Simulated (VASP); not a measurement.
Level of theory: PBE GGA, VASP's PBE PAW potentials (set 64) (plane waves; VASP).

The input files of a VASP run:

File KPOINTS:
```
Automatic mesh
0
G
1 1 1
```

POSCAR:
```
Tl28Br26
1.0
 12.1499839509   0.0000000000   0.0000000000
  0.0000000000  12.1499839509   0.0000000000
  0.0000000000   0.0000000000  12.1499839509
Tl Br
28 26
Cartesian
  0.0000000000   0.0000000000   0.0000000000
  0.0000000000   0.0000000000   4.0499906003
  0.0000000000   0.0000000000   8.0999933506
  0.0000000000   4.0499906003   0.0000000000
  0.0000000000   4.0499906003   4.0499906003
  0.0000000000   4.0499906003   8.0999933506
  0.0000000000   8.0999933506   0.0000000000
  0.0000000000   8.0999933506   4.0499906003
  0.0000000000   8.0999933506   8.0999933506
  4.0499906003   0.0000000000   0.0000000000
  4.0499906003   0.0000000000   4.0499906003
  4.0499906003   0.0000000000   8.0999933506
  4.0499906003   4.0499906003   0.0000000000
  4.0499906003   4.0499906003   4.0499906003
  6.0657215377   6.0721245792   6.0528547047
  4.0499906003   4.0499906003   8.0999933506
  4.0499906003   8.0999933506   0.0000000000
  4.0499906003   8.0999933506   4.0499906003
  4.0499906003   8.0999933506   8.0999933506
  8.0999933506   0.0000000000   0.0000000000
  8.0999933506   0.0000000000   4.0499906003
  8.0999933506   0.0000000000   8.0999933506
  8.0999933506   4.0499906003   0.0000000000
  8.0999933506   4.0499906003   4.0499906003
  8.0999933506   4.0499906003   8.0999933506
  8.0999933506   8.0999933506   0.0000000000
  8.0999933506   8.0999933506   4.0499906003
  8.0999933506   8.0999933506   8.0999933506
  2.0250013751   2.0250013751   2.0250013751
  2.0250013751   2.0250013751   6.0749919754
  2.0250013751   2.0250013751  10.1249825758
  2.0250013751   6.0749919754   2.0250013751
  2.0250013751   6.0749919754   6.0749919754
  2.0250013751   6.0749919754  10.1249825758
  2.0250013751  10.1249825758   2.0250013751
  2.0250013751  10.1249825758   6.0749919754
  2.0250013751  10.1249825758  10.1249825758
  6.0749919754   2.0250013751   2.0250013751
  6.0749919754   2.0250013751   6.0749919754
  6.0749919754   2.0250013751  10.1249825758
  6.0749919754   6.0749919754   2.0250013751
  6.0749919754   6.0749919754  10.1249825758
  6.0749919754  10.1249825758   2.0250013751
  6.0749919754  10.1249825758   6.0749919754
  6.0749919754  10.1249825758  10.1249825758
 10.1249825758   2.0250013751   2.0250013751
 10.1249825758   2.0250013751   6.0749919754
 10.1249825758   2.0250013751  10.1249825758
 10.1249825758   6.0749919754   2.0250013751
 10.1249825758   6.0749919754   6.0749919754
 10.1249825758   6.0749919754  10.1249825758
 10.1249825758  10.1249825758   2.0250013751
 10.1249825758  10.1249825758   6.0749919754
 10.1249825758  10.1249825758  10.1249825758
```

INCAR:
```
LASPH = .True.   # aspherical one-centre terms
LREAL = Auto
EDIFF = 1E-5   # SCF stop (eV)
PREC = Normal
GGA = PE
SYSTEM = Tl28Br26
LWAVE = .False.
NELMIN = 4
ISYM = 0
NELECT = 547.0
ISIF = 2   # forces and stress, cell fixed
ENCUT = 400
ISMEAR = 0   # Gaussian
NSW = 60
SIGMA = 0.05   # width (eV)
EDIFFG = -0.03   # ionic stop
NELM = 100
ISPIN = 2
LCHARG = .False.
IBRION = 2   # conjugate gradients
LORBIT = 10
LMAXMIX = 4   # l cut-off of mixed one-centre charges
NUPDOWN = 1
ALGO = Fast
```

POTCAR, in this order: Tl_d Br (PBE.64 set). Program: vasp_gam. The INCAR's line for the spin-polarised start is left out here.

What VASP printed:

File OSZICAR:
```
...
RMM:   6    -0.142454480359E+03   -0.94640E-03   -0.22110E-03  1320   0.856E-02    0.198E-01
RMM:   7    -0.142453616752E+03    0.86361E-03   -0.11680E-03  1308   0.540E-02    0.105E-01
RMM:   8    -0.142453631429E+03   -0.14677E-04   -0.27359E-04  1281   0.270E-02    0.649E-02
RMM:   9    -0.142454048240E+03   -0.41681E-03   -0.43032E-04  1253   0.222E-02    0.868E-02
RMM:  10    -0.142453772932E+03    0.27531E-03   -0.16287E-04  1048   0.137E-02    0.486E-02
RMM:  11    -0.142453838032E+03   -0.65100E-04   -0.81834E-05   947   0.931E-03    0.514E-02
RMM:  12    -0.142453591798E+03    0.24623E-03   -0.39851E-04  1088   0.161E-02    0.272E-02
RMM:  13    -0.142453577812E+03    0.13986E-04   -0.83397E-05   974   0.827E-03    0.220E-02
RMM:  14    -0.142453579967E+03   -0.21550E-05   -0.52149E-06   628   0.284E-03
   5 F= -.14245358E+03 E0= -.14241502E+03  d E =-.853553E-01  mag=     1.0000
       N       E                     dE             d eps       ncg     rms          rms(c)
DAV:   1    -0.142452598622E+03    0.97919E-03   -0.84823E-01  1360   0.126E+00    0.147E-01
RMM:   2    -0.142453739755E+03   -0.11411E-02   -0.12044E-02  1318   0.212E-01    0.391E-02
RMM:   3    -0.142453891470E+03   -0.15172E-03   -0.16075E-03  1324   0.851E-02    0.511E-02
RMM:   4    -0.142453997297E+03   -0.10583E-03   -0.30230E-04  1267   0.339E-02    0.673E-02
RMM:   5    -0.142453907435E+03    0.89862E-04   -0.12401E-04  1172   0.192E-02    0.466E-02
RMM:   6    -0.142453915734E+03   -0.82994E-05   -0.44780E-05   918   0.102E-02
   6 F= -.14245392E+03 E0= -.14241538E+03  d E =-.856911E-01  mag=     1.0000
       N       E                     dE             d eps       ncg     rms          rms(c)
DAV:   1    -0.142422656061E+03    0.31251E-01   -0.32706E+01  1328   0.738E+00    0.561E-01
RMM:   2    -0.142451394206E+03   -0.28738E-01   -0.29619E-01  1312   0.118E+00    0.147E-01
RMM:   3    -0.142456558003E+03   -0.51638E-02   -0.48756E-02  1314   0.486E-01    0.165E-01
RMM:   4    -0.142459113518E+03   -0.25555E-02   -0.99897E-03  1330   0.199E-01    0.228E-01
RMM:   5    -0.142458120138E+03    0.99338E-03   -0.30060E-03  1319   0.105E-01    0.190E-01
RMM:   6    -0.142458356183E+03   -0.23604E-03   -0.96791E-04  1299   0.538E-02    0.172E-01
RMM:   7    -0.142457940540E+03    0.41564E-03   -0.30548E-04  1220   0.299E-02    0.173E-01
RMM:   8    -0.142457603753E+03    0.33679E-03   -0.39942E-04  1219   0.231E-02    0.150E-01
RMM:   9    -0.142457662435E+03   -0.58683E-04   -0.31092E-05   874   0.943E-03    0.152E-01
RMM:  10    -0.142457349542E+03    0.31289E-03   -0.95455E-04  1502   0.297E-02    0.865E-02
RMM:  11    -0.142457682034E+03   -0.33249E-03   -0.32674E-04  1152   0.174E-02    0.110E-01
RMM:  12    -0.142457336666E+03    0.34537E-03   -0.28787E-04  1139   0.165E-02    0.131E-01
RMM:  13    -0.142457302904E+03    0.33762E-04   -0.13003E-04   976   0.105E-02    0.124E-01
RMM:  14    -0.142457184487E+03    0.11842E-03   -0.57275E-05   874   0.692E-03    0.130E-01
RMM:  15    -0.142457003835E+03    0.18065E-03   -0.27098E-04  1112   0.156E-02    0.672E-02
RMM:  16    -0.142456977901E+03    0.25934E-04   -0.95383E-05  1059   0.119E-02    0.130E-02
RMM:  17    -0.142456977546E+03    0.35502E-06   -0.12910E-05   775   0.517E-03
   7 F= -.14245698E+03 E0= -.14241841E+03  d E =-.306181E-02  mag=     1.0000
       N       E                     dE             d eps       ncg     rms          rms(c)
DAV:   1    -0.142452867750E+03    0.41102E-02   -0.63929E+00  1328   0.323E+00    0.243E-01
RMM:   2    -0.142458449887E+03   -0.55821E-02   -0.57804E-02  1312   0.521E-01    0.662E-02
RMM:   3    -0.142459364119E+03   -0.91423E-03   -0.94814E-03  1316   0.214E-01    0.646E-02
RMM:   4    -0.142459526477E+03   -0.16236E-03   -0.17670E-03  1322   0.854E-02    0.541E-02
RMM:   5    -0.142459656609E+03   -0.13013E-03   -0.54471E-04  1259   0.451E-02    0.640E-02
RMM:   6    -0.142459582508E+03    0.74100E-04   -0.15036E-04  1146   0.224E-02    0.470E-02
RMM:   7    -0.142459576740E+03    0.57679E-05   -0.45987E-05  1012   0.123E-02
   8 F= -.14245958E+03 E0= -.14242101E+03  d E =-.566101E-02  mag=     1.0000
       N       E                     dE             d eps       ncg     rms          rms(c)
DAV:   1    -0.142458971130E+03    0.61138E-03   -0.51508E-01  1344   0.925E-01    0.624E-02
RMM:   2    -0.142459485350E+03   -0.51422E-03   -0.47043E-03  1312   0.149E-01    0.364E-02
RMM:   3    -0.142459779507E+03   -0.29416E-03   -0.87028E-04  1299   0.628E-02    0.766E-02
RMM:   4    -0.142459556105E+03    0.22340E-03   -0.33266E-04  1253   0.303E-02    0.370E-02
RMM:   5    -0.142459586379E+03   -0.30274E-04   -0.62456E-05  1047   0.146E-02    0.387E-02
RMM:   6    -0.142459511912E+03    0.74466E-04   -0.12554E-04   939   0.120E-02    0.368E-02
RMM:   7    -0.142459507360E+03    0.45524E-05   -0.17108E-05   756   0.536E-03
   9 F= -.14245951E+03 E0= -.14242095E+03  d E =-.559163E-02  mag=     1.0000
       N       E                     dE             d eps       ncg     rms          rms(c)
DAV:   1    -0.142459477057E+03    0.34855E-04   -0.13915E-01  1344   0.480E-01    0.674E-02
RMM:   2    -0.142459638885E+03   -0.16183E-03   -0.13022E-03  1312   0.778E-02    0.392E-02
RMM:   3    -0.142459999755E+03   -0.36087E-03   -0.38936E-04  1273   0.362E-02    0.100E-01
RMM:   4    -0.142459632519E+03    0.36724E-03   -0.35217E-04  1213   0.232E-02    0.142E-02
RMM:   5    -0.142459655626E+03   -0.23106E-04   -0.40779E-05   869   0.988E-03    0.178E-02
RMM:   6    -0.142459629615E+03    0.26010E-04   -0.28090E-05   771   0.602E-03    0.118E-02
RMM:   7    -0.142459617719E+03    0.11896E-04   -0.34099E-05   794   0.525E-03    0.563E-03
RMM:   8    -0.142459619491E+03   -0.17724E-05   -0.19496E-06   454   0.193E-03
  10 F= -.14245962E+03 E0= -.14242106E+03  d E =-.570376E-02  mag=     1.0000
       N       E                     dE             d eps       ncg     rms          rms(c)
DAV:   1    -0.142457411609E+03    0.22061E-02   -0.58485E+00  1328   0.301E+00    0.280E-01
RMM:   2    -0.142462981702E+03   -0.55701E-02   -0.57680E-02  1312   0.495E-01    0.709E-02
RMM:   3    -0.142463844824E+03   -0.86312E-03   -0.89726E-03  1312   0.201E-01    0.768E-02
RMM:   4    -0.142464095778E+03   -0.25095E-03   -0.17939E-03  1343   0.797E-02    0.879E-02
RMM:   5    -0.142464256195E+03   -0.16042E-03   -0.41886E-04  1272   0.373E-02    0.106E-01
RMM:   6    -0.142464023492E+03    0.23270E-03   -0.28436E-04  1195   0.228E-02    0.630E-02
RMM:   7    -0.142464043865E+03   -0.20373E-04   -0.49684E-05   964   0.112E-02    0.516E-02
RMM:   8    -0.142464103489E+03   -0.59624E-04   -0.54098E-05   854   0.779E-03    0.449E-02
RMM:   9    -0.142464083462E+03    0.20027E-04   -0.66070E-06   696   0.353E-03    0.429E-02
RMM:  10    -0.142464098454E+03   -0.14992E-04   -0.49772E-05   879   0.702E-03    0.378E-02
RMM:  11    -0.142464061274E+03    0.37181E-04   -0.15009E-05   750   0.410E-03    0.332E-02
RMM:  12    -0.142464017285E+03    0.43988E-04   -0.96018E-05  1000   0.907E-03    0.423E-02
RMM:  13    -0.142464017268E+03    0.17739E-07   -0.78659E-06   713   0.325E-03
  11 F= -.14246402E+03 E0= -.14242546E+03  d E =-.439778E-02  mag=     1.0000
       N       E                     dE             d eps       ncg     rms          rms(c)
DAV:   1    -0.142463853906E+03    0.16338E-03   -0.33624E-01  1344   0.721E-01    0.849E-02
RMM:   2    -0.142464174747E+03   -0.32084E-03   -0.33599E-03  1312   0.119E-01    0.237E-02
RMM:   3    -0.142464253394E+03   -0.78647E-04   -0.54351E-04  1304   0.490E-02    0.285E-02
RMM:   4    -0.142464310583E+03   -0.57189E-04   -0.11817E-04  1135   0.201E-02    0.439E-02
RMM:   5    -0.142464260731E+03    0.49852E-04   -0.49485E-05   939   0.110E-02    0.265E-02
RMM:   6    -0.142464271698E+03   -0.10967E-04   -0.25123E-05   803   0.617E-03    0.233E-02
RMM:   7    -0.142464239063E+03    0.32635E-04   -0.39793E-05   809   0.587E-03    0.199E-02
RMM:   8    -0.142464234234E+03    0.48290E-05   -0.12193E-05   666   0.337E-03
  12 F= -.14246423E+03 E0= -.14242568E+03  d E =-.461474E-02  mag=     1.0000
```

OUTCAR:
```
------------------------ aborting loop because EDIFF is reached ----------------------------------------
  FORCE on cell =-STRESS in cart. coord.  units (eV):
  Direction    XX          YY          ZZ          XY          YZ          ZX
  --------------------------------------------------------------------------------------
  Total        7.8397930      7.8116567      7.8066930      0.0031000     -0.0051953      0.0034321
  in kB        7.0030635      6.9779302      6.9734962      0.0027691     -0.0046408      0.0030658
  external PRESSURE =       6.9848300 kB  Pullay stress =       0.0000000 kB
  volume of cell :     1793.61
      direct lattice vectors                 reciprocal lattice vectors
    12.149983951  0.000000000  0.000000000     0.082304635  0.000000000  0.000000000
     0.000000000 12.149983951  0.000000000     0.000000000  0.082304635  0.000000000
     0.000000000  0.000000000 12.149983951     0.000000000  0.000000000  0.082304635
 POSITION                                       TOTAL-FORCE (eV/Angst)
 -----------------------------------------------------------------------------------
     12.14971     12.14995     12.14928         0.003662      0.000887      0.005055
      0.00380     12.14964      4.00862        -0.007692      0.003340     -0.012672
      0.00377     12.14964      8.14201        -0.007374      0.003303      0.010529
      0.00116      4.00820      0.00246        -0.000841     -0.008999     -0.002590
     12.14976      4.02232      4.02257         0.001592      0.006698      0.005104
     12.14969      4.02241      8.12821         0.002216      0.007340     -0.007848
      0.00117      8.14194      0.00245        -0.000842      0.008461     -0.002562
     12.14982      8.12792      4.02261         0.001765     -0.007765      0.005444
     12.14975      8.12784      8.12818         0.002520     -0.008347     -0.008207
      4.00836     12.14997      0.00312        -0.010530      0.000755     -0.004155
      4.02237     12.14991      4.02259         0.008445      0.000179      0.004999
      4.02248     12.14993      8.12823         0.008922     -0.000204     -0.007556
      4.02302      4.02337      0.00362         0.007477      0.003030     -0.001733
      4.06540      4.06551      4.07332        -0.004752     -0.006441      0.014623
      6.06277      6.07587      6.04735        -0.005274     -0.004839     -0.013742
      4.06865      4.06872      8.07448        -0.006574     -0.008040      0.004736
      4.02297      8.12676      0.00358         0.007443     -0.003183     -0.001706
      4.06841      8.08154      4.06879         0.009258     -0.007504      0.006795
      4.07187      8.07790      8.07810        -0.008889      0.012279      0.010864
      8.14181     12.14998      0.00308         0.012094      0.000757     -0.003844
      8.12801     12.14997      4.02264        -0.006314      0.000341      0.005659
      8.12793     12.14998      8.12822        -0.007124      0.000270     -0.008677
      8.12687      4.02289      0.00349        -0.003052      0.007084     -0.000699
      8.08140      4.06852      4.06889        -0.009378      0.011179      0.010126
      8.07809      4.07184      8.07837         0.007716     -0.006208      0.004633
      8.12689      8.12722      0.00349        -0.003167     -0.007420     -0.000765
      8.08141      8.08153      4.06893        -0.008762     -0.010521      0.010581
      8.07812      8.07820      8.07832         0.008171      0.006958      0.004194
      2.01449      2.01448      2.01454        -0.009591     -0.010219     -0.010930
      2.02785      2.02771      6.07533         0.002946      0.001834     -0.002298
      2.01910      2.01909     10.13126        -0.008278     -0.008781      0.015611
      2.02770      6.07515      2.02810         0.002392     -0.000084      0.002863
      1.94369      6.07518      6.07699         0.016065      0.000474     -0.000309
      2.02808      6.07514     10.12294         0.002656     -0.000119     -0.001066
      2.01467     10.13557      2.01472        -0.009963      0.011084     -0.011532
      2.02792     10.12260      6.07530         0.002597     -0.001110     -0.002347
      2.01926     10.13098     10.13111        -0.001670      0.009338      0.011881
      6.07523      2.02763      2.02816         0.000372      0.001608      0.002785
      6.07556      1.94447      6.07656         0.000083      0.015502     -0.003136
      6.07519      2.02801     10.12288         0.000285      0.001869     -0.001195
      6.07553      6.07525      1.94178        -0.000256     -0.000294      0.021102
      6.07534      6.07518     10.20158         0.000216     -0.000171     -0.029816
      6.07524     10.12264      2.02821         0.000275     -0.001266      0.002443
      6.07556     10.20486      6.07649         0.001164     -0.015062     -0.000637
      6.07520     10.12227     10.12284         0.000228     -0.001541     -0.000868
     10.13524      2.01500      2.01504         0.011690     -0.010398     -0.011577
     10.12261      2.02790      6.07527        -0.000286      0.001875     -0.002399
     10.12999      2.02026     10.13012         0.003192     -0.002196      0.001473
     10.12270      6.07515      2.02825        -0.000411     -0.000152      0.002617
     10.20387      6.07518      6.07678        -0.019815      0.000859      0.004228
     10.12233      6.07515     10.12279        -0.000794     -0.000147     -0.000943
     10.13507     10.13506      2.01520         0.012382      0.011605     -0.012052
     10.12254     10.12240      6.07526        -0.000044     -0.001263     -0.002375
     10.12985     10.12984     10.12998         0.003850      0.003367      0.001890
 -----------------------------------------------------------------------------------
    total drift:                               -0.061807     -0.026303     -0.016888
  FREE ENERGIE OF THE ION-ELECTRON SYSTEM (eV)
  ---------------------------------------------------
  free  energy   TOTEN  =      -142.4642342339 eV

  energy  without entropy=     -142.3871164568  energy(sigma->0) =     -142.42567535

 total charge

# of ion       s       p       d       tot
------------------------------------------
    1        1.301   0.153   9.661  11.115
    2        1.306   0.128   9.665  11.099
    3        1.306   0.127   9.665  11.098
    4        1.306   0.127   9.665  11.098
    5        1.307   0.125   9.666  11.098
    6        1.307   0.125   9.666  11.098
    7        1.306   0.127   9.665  11.098
    8        1.307   0.125   9.666  11.098
    9        1.307   0.125   9.666  11.098
   10        1.306   0.127   9.665  11.098
   11        1.307   0.125   9.666  11.098
   12        1.307   0.125   9.666  11.098
   13        1.307   0.125   9.666  11.098
   14        1.287   0.167   9.660  11.113
   15        1.181   0.408   9.623  11.212
   16        1.287   0.165   9.660  11.113
   17        1.307   0.125   9.666  11.098
   18        1.287   0.167   9.660  11.113
   19        1.287   0.165   9.660  11.112
   20        1.306   0.127   9.665  11.098
   21        1.307   0.125   9.666  11.098
   22        1.307   0.125   9.666  11.098
   23        1.307   0.125   9.666  11.098
   24        1.287   0.166   9.660  11.113
   25        1.288   0.164   9.660  11.112
   26        1.307   0.125   9.666  11.098
   27        1.287   0.166   9.660  11.113
   28        1.288   0.164   9.660  11.112
   29        1.616   3.223   0.007   4.846
   30        1.614   3.225   0.006   4.845
...
```
(Selected blocks of OUTCAR.)

CONTCAR:
```
Tl28Br26
   1.00000000000000
    12.1499839508999994    0.0000000000000000    0.0000000000000000
     0.0000000000000000   12.1499839508999994    0.0000000000000000
     0.0000000000000000    0.0000000000000000   12.1499839508999994
  Tl              Br
    28    26
Direct
     0.9999773182291603    0.9999969177109589    0.9999423408507282
     0.0003126037621824    0.9999718172445407    0.3299280748373632
     0.0003106680685908    0.9999717370122430    0.6701251141314157
     0.0000954501991854    0.3298931074884780    0.0002023777342742
     0.9999818523858495    0.3310558260532341    0.3310765370194157
     0.9999761007412572    0.3310626218311692    0.6689894497077993
     0.0000959952275561    0.6701198089303502    0.0002016871696749
     0.9999866779716273    0.6689657590659472    0.3310794575508499
     0.9999809816929769    0.6689588543530901    0.6689871844988561
     0.3299063434464429    0.9999991026138854    0.0002564197976137
     0.3310599806807056    0.9999938305266798    0.3310780285501239
     0.3310687423031188    0.9999958351820279    0.6689907790232302
     0.3311128688924172    0.3311422676052124    0.0002975372219098
     0.3346015061549287    0.3346099241926111    0.3352533630712698
     0.4989940373701763    0.5000720243956276    0.4977253182632417
     0.3348689821414595    0.3348741353056948    0.6645674232159295
     0.3311092714024950    0.6688697166532310    0.0002949468761783
     0.3348489847660157    0.6651482030655094    0.3348803526408274
     0.3351337985005018    0.6648486277431515    0.6648649559429052
     0.6701084973981652    0.9999995903522618    0.0002538075703092
     0.6689728240407606    0.9999987317884235    0.3310823012838924
     0.6689661509158010    0.9999993830769526    0.6689898131693108
     0.6688787494809717    0.3311028618319412    0.0002870275196133
     0.6651370200620205    0.3348584189977238    0.3348882305152948
     0.6648644741942330    0.3351312984994652    0.6648871081139285
     0.6688808897543238    0.6689079658117209    0.0002875579081504
     0.6651372719724040    0.6651474719282146    0.3348915995525646
     0.6648668259264721    0.6648734414682629    0.6648833962042314
     0.1658020117163501    0.1658011443697387    0.1658058367364684
     0.1669016608092782    0.1668897363140444    0.5000275976973547
     0.1661813521322096    0.1661804995740564    0.8338494664888607
     0.1668891916221361    0.5000127748740770    0.1669223382250444
     0.1599750519176851    0.5000155140359538    0.5001648102246877
     0.1669200013568388    0.5000122395866162    0.8331647705862981
     0.1658169124274117    0.8342043987173959    0.1658205832338334
     0.1669068881438114    0.8331370545359693    0.5000252095687790
     0.1661943981007747    0.8338269062909797    0.8338369302172607
     0.5000192956701343    0.1668836966977342    0.1669271427477886
     0.5000470027120013    0.1600389332464424    0.5001293287922659
     0.5000166358997774    0.1669150056322186    0.8331602380954688
     0.5000442389965146    0.5000214316637518    0.1598175607187647
     0.5000287074441518    0.5000157751196311    0.8396370116309573
     0.5000202203039813    0.8331402217742034    0.1669311675214933
     0.5000466385634693    0.8399069696551389    0.5001232601518487
     0.5000173966050003    0.8331093711256846    0.8331565380319733
     0.8341771279996999    0.1658440184943723    0.1658468820273480
     0.8331376669284357    0.1669055360987755    0.5000229362422420
     0.8337452611451651    0.1662765556090807    0.8337557613371593
     0.8331450107763736    0.5000129957151688    0.1669344562079526
     0.8398256564444786    0.5000157089854006    0.5001470173619404
     0.8331149719538562    0.5000126368650620    0.8331526739920333
     0.8341636343888337    0.8341623181248785    0.1658603216100749
     0.8331315850351533    0.8331207149746542    0.5000217545140067
     0.8337336132246794    0.8337325611903611    0.8337442160971948
```

The cell is charged, with a uniform compensating background. The supercell is sampled at Γ alone, which is coarse: total energies, pressure and levels can be off, energies of defects by several tenths of an eV. The run has a spin-polarised start, and NUPDOWN holds the total moment at 1 μB, so the printed moment is an input, not a result. The free energy and the energy without entropy differ by 0.077 eV because the smearing spreads electrons over partly filled defect levels. A higher-spin state, which may lie lower, was not tried, so the energy and the nearly symmetric relaxed geometry need not be those of the ground state.

The cell is a supercell with a defect, built from a database entry that may be metastable or hypothetical: Tl_Br, charge -1.
